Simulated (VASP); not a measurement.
A convergence study with VASP on Ni₂H (atoms displaced from the space group 156 structure): a few settings are varied, all else stays as given below, so the limit is that of these other settings. The cell's lengths are 1 % over those of the tabulated start and one atom is moved, so it is off equilibrium.

```yaml
crystal:
  lattice:
    - [2.49574, 0.00000, 0.00000]
    - [-1.24787, 2.16138, 0.00000]
    - [0.00000, 0.00000, 4.15076]
  atoms:
    - { symbol: Ni, position: [0.00000, 0.00000, 0.28870] }
    - { symbol: Ni, position: [0.33333, 0.66667, 0.77057] }
    - { symbol: H, position: [0.69095, 0.33333, 0.02474] }
```

All values below come from PBEsol GGA, VASP's PBE PAW potentials (set 64) (plane waves; VASP). The last row used: ADDGRID = .TRUE., 500 eV cut-off, 16×16×8 Γ-centred mesh, first-order Methfessel-Paxton smearing of 0.10 eV, potentials Ni H.

| setting | E (eV/atom) | pressure (GPa) | largest force (eV/Å) | moment (μB) | plane waves |
|---|---|---|---|---|---|
| ADDGRID = unset, ENCUT = 200, PREC = Low | -4.9900 | -108.59 | 0.241 | 0.183 | 152 |
| ADDGRID = unset, ENCUT = 200, PREC = Normal | -4.9892 | -108.70 | 0.237 | 0.183 | 152 |
| ADDGRID = .TRUE., ENCUT = 200, PREC = Normal | -4.9892 | -108.68 | 0.238 | 0.183 | 152 |
| ADDGRID = unset, ENCUT = 200, PREC = Accurate | -4.9865 | ? | ? | 0.184 | 152 |
| ADDGRID = .TRUE., ENCUT = 200, PREC = Accurate | -4.9865 | -109.12 | 0.212 | 0.184 | 152 |
| ADDGRID = unset, ENCUT = 300, PREC = Low | -5.2515 | 2.90 | 0.155 | 0.262 | 276 |
| ADDGRID = unset, ENCUT = 300, PREC = Normal | -5.2505 | 2.74 | 0.155 | 0.262 | 276 |
| ADDGRID = .TRUE., ENCUT = 300, PREC = Normal | ? | ? | 0.155 | 0.262 | 276 |
| ADDGRID = unset, ENCUT = 300, PREC = Accurate | -5.2507 | 2.77 | 0.155 | 0.262 | 276 |
| ADDGRID = .TRUE., ENCUT = 300, PREC = Accurate | -5.2507 | 2.77 | 0.156 | 0.262 | 276 |
| ADDGRID = unset, ENCUT = 400, PREC = Low | -5.2476 | 3.07 | 0.147 | 0.261 | 419 |
| ADDGRID = unset, ENCUT = 400, PREC = Normal | -5.2466 | 2.92 | 0.147 | 0.261 | 419 |
| ADDGRID = .TRUE., ENCUT = 400, PREC = Normal | -5.2467 | 2.94 | 0.147 | 0.261 | 419 |
| ADDGRID = unset, ENCUT = 400, PREC = Accurate | -5.2467 | 2.94 | 0.148 | 0.261 | 419 |
| ADDGRID = .TRUE., ENCUT = 400, PREC = Accurate | -5.2467 | 2.94 | 0.148 | 0.261 | 419 |
| ADDGRID = unset, ENCUT = 500, PREC = Low | -5.2478 | 3.94 | 0.148 | 0.261 | 592 |
| ADDGRID = unset, ENCUT = 500, PREC = Normal | -5.2468 | 3.79 | 0.148 | 0.261 | 592 |
| ADDGRID = .TRUE., ENCUT = 500, PREC = Normal | -5.2468 | 3.79 | 0.148 | 0.261 | 592 |
| ADDGRID = unset, ENCUT = 500, PREC = Accurate | -5.2468 | 3.79 | 0.148 | 0.261 | 592 |
| ADDGRID = .TRUE., ENCUT = 500, PREC = Accurate | -5.2468 | 3.79 | 0.148 | 0.261 | 592 |

**Question.** Some entries are withheld; supply them.

**Answer.** 
- ADDGRID = unset, ENCUT = 200, PREC = Accurate, pressure (GPa): -109.14
- ADDGRID = unset, ENCUT = 200, PREC = Accurate, largest force (eV/Å): 0.211
- ADDGRID = .TRUE., ENCUT = 300, PREC = Normal, E (eV/atom): -5.2506
- ADDGRID = .TRUE., ENCUT = 300, PREC = Normal, pressure (GPa): 2.75

Left out are rungs that failed or repeat a setting and relaxations that didn't move; long series are thinned to 24 rows.

The structure comes from a computed database's Ni2H entry (space group no. 156); how it stands against other phases isn't given here. The cell was not relaxed at this level, it is distorted from the ideal structure. The spin order is the one that the start imposed; others were not tried in this run.
